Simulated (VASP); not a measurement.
A run of VASP 6.6.1 is set up as follows.

Contents of INCAR:

```
SYSTEM = Cd2TeO
PREC = Accurate ; ENCUT = 520
EDIFF = 1E-6 ; ISMEAR = -1
SIGMA = 0.02 ; LREAL = .False.
LASPH = .True. ; NELM = 100
ALGO = Fast ; ISIF = 2
LWAVE = .False. ; LCHARG = .True.
GGA = PE ; LELF = .True.
LVHAR = .True. ; NBANDS = 26
```

File KPOINTS:

```
regular mesh
0
Gamma
  6 6 6
  0 0 0
```

Contents of POSCAR:

```
Cd2TeO
1.0
    4.2051349867     -0.1238412254      0.0000000000
   -0.1238412254      4.2051349867      0.0000000000
    0.0000000000      0.0000000000      5.4007120652
O Cd Te
1 2 1
Direct
    0.0000000000      0.0000000000      0.0000000000
    0.0000000000      0.5000000000      0.8395694588
    0.5000000000      0.0000000000      0.1604305412
    0.5000000000      0.5000000000      0.5000000000
```

Potentials or basis: VASP PAW PBE potentials, release 64 (O, Cd, Te).

Command:

```sh
$ cat potpaw_PBE.64/O/POTCAR potpaw_PBE.64/Cd/POTCAR potpaw_PBE.64/Te/POTCAR > POTCAR
$ mpirun -np 1 vasp_std > vasp.out
```

Problem. Estimate the largest force.

Solution. 0.125 eV/Å.

Problem. Estimate the pressure.

Solution. 2.4 GPa.

Problem. Estimate the band gap on the k mesh.

Solution. None (metal or under the smearing width).

Forces on the atoms (eV/Å):
```
O    0.000  0.000  0.000
Cd   0.000  0.000 -0.125
Cd   0.000  0.000  0.125
Te   0.000  0.000  0.000
```

The run has no spin-orbit coupling, so splittings on Te are missing.

Run time: the PBE single point behind this (4 atoms in its input) took 44 s of wall time on one MPI rank of Intel Xeon 6975P-C (Granite Rapids). The host was shared with other jobs.
